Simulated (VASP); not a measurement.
RbH (space group Fm-3m): the band gap from VASP (plane waves, PAW) at several levels of theory. Gaps are without spin-orbit coupling. Each level names its cell: its own relaxed one, PBE's, or the starting one. A gap is the smallest over the k-mesh and a band path; hybrids may have named points in place of the path, and GW has the mesh alone.

```csv
level,band gap (eV)
PBEsol (own cell),2.68
HSE06 (PBE cell),3.93
```

The cell of the PBEsol (own cell) run:

RbH is modelled in the cubic space group Fm-3m (No. 225), the rock salt structure, Pearson symbol cF8. Conventional cell: a = b = c = 5.913 Å, α = β = γ = 90.00°. Rb on 4b is coordinated by 6 H at 2.956 Å (octahedral). H on 4a has 6 Rb at 2.956 Å (octahedral). (Neighbours: up to the widest gap in distance over summed covalent radii, below 1.35, at either atom; cation-cation and far metal-metal contacts left out.)
(The calculation used a cell of 2 atoms; values per cell refer to that cell.)

Only levels that ran to the end are used. Left out are those held back, those with too coarse a band path, GW runs whose mesh misses a band edge, hybrids' fits of cells that aren't cubic and levels without matching references; a question may draw on a part of the rest.

The structure comes from a computed database's RbH entry (Fm-3m); how it stands against other phases isn't given here.
